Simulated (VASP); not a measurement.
# AlHBrF: constrained RPA: how the levels kept from screening move one pair's Coulomb integrals

AlHBrF, molecule in box, 4 atoms in the cell. PBE, constrained RPA for the effective Coulomb interaction; PAW potentials F_GW, Al_GW, Br_GW, H_GW (PBE set).

Room added around the molecule (Å): 8; Target states: HOMO and LUMO; Empty bands asked for: 333; Cutoff of the response function (eV): 80.

## Input

INCAR.step1:
```
SYSTEM = AlHBrF
ALGO = Normal ; EDIFF = 1E-7
ENCUT = 490 ; GGA = PE
ISMEAR = -1 ; LASPH = .True.
LCHARG = .False. ; LWAVE = .True.
NELM = 150 ; PREC = Accurate
SIGMA = 0.02
```

INCAR.step2, as INCAR.step1 but for:
```
- NELM = 150
+ LOPTICS = .True.
+ NBANDS = 342
+ NELM = 40
+ NELMIN = 12
```

INCAR.step3:
```
SYSTEM = AlHBrF
ALGO = CRPA ; ENCUT = 490
ENCUTGW = 80 ; GGA = PE
ISMEAR = -1 ; LASPH = .True.
LCHARG = .False. ; LOCALIZED_BASIS = BLOCH
LWAVE = .False. ; NBANDS = 344
NTARGET_STATES = 9 10 ; PREC = Accurate
PRECFOCK = Fast ; SIGMA = 0.02
```

INCAR.step4, as INCAR.step3 but for:
```
+ NCRPA_BANDS = 9 10
```

INCAR.step5 to INCAR.step6 change the same tag again: NCRPA_BANDS = 8 9 10 11, 7 8 9 10 11 12.

KPOINTS:
```
k-points
0
Gamma
  1 1 1
```

POSCAR:
```
AlHBrF
1.0
   10.3500000000      0.0000000000      0.0000000000
    0.0000000000     10.3100000000      0.0000000000
    0.0000000000      0.0000000000     10.3700000000
F Al Br H
1 1 1 1
Direct
    0.6133188400      0.3894859400      0.6141803300
    0.5508260900      0.4749660600      0.4961764700
    0.3866811600      0.3877788500      0.3858196700
    0.6066908300      0.6122211500      0.4648167800
```

Commands (each step's output is kept before the next begins):
```
cat potpaw_PBE.64/F_GW/POTCAR potpaw_PBE.64/Al_GW/POTCAR potpaw_PBE.64/Br_GW/POTCAR potpaw_PBE.64/H_GW/POTCAR > POTCAR
cp INCAR.step1 INCAR
mpirun -np 4 vasp_std > vasp.out
cp INCAR.step2 INCAR
mpirun -np 4 vasp_std > vasp.out
cp INCAR.step3 INCAR
mpirun -np 4 vasp_std > vasp.out
rm WFULL*.tmp
cp INCAR.step4 INCAR
mpirun -np 4 vasp_std > vasp.out
rm WFULL*.tmp
cp INCAR.step5 INCAR
mpirun -np 4 vasp_std > vasp.out
rm WFULL*.tmp
cp INCAR.step6 INCAR
mpirun -np 4 vasp_std > vasp.out
```

## Result

- Smallest screened Coulomb mean in the table (eV): 6.57
- Largest (eV): 6.66

The same integrals with different levels kept from screening:

| Transitions left out of the screening | Number of target states | Screened Coulomb mean (eV) | Screened exchange between states (eV) | Bare exchange between states (eV) |
|---|---|---|---|---|
| nothing | 2 | 6.57 | 0.06 | 0.08 |
| HOMO and LUMO (bands 9 to 10) | 2 | 6.57 | 0.06 | 0.08 |
| HOMO-1 to LUMO+1 (bands 8 to 11) | 2 | 6.60 | 0.06 | 0.08 |
| HOMO-2 to LUMO+2 (bands 7 to 12) | 2 | 6.66 | 0.06 | 0.08 |

Target levels:

| Band | Energy (eV) | Occupation |
|---|---|---|
| 9 | -7.14 | 1.00 |
| 10 | -1.63 | 0.00 |

VASP 6.6.1 took 238 s on 4 cores (Intel Xeon Platinum 8488C (Sapphire Rapids)), a shared host.
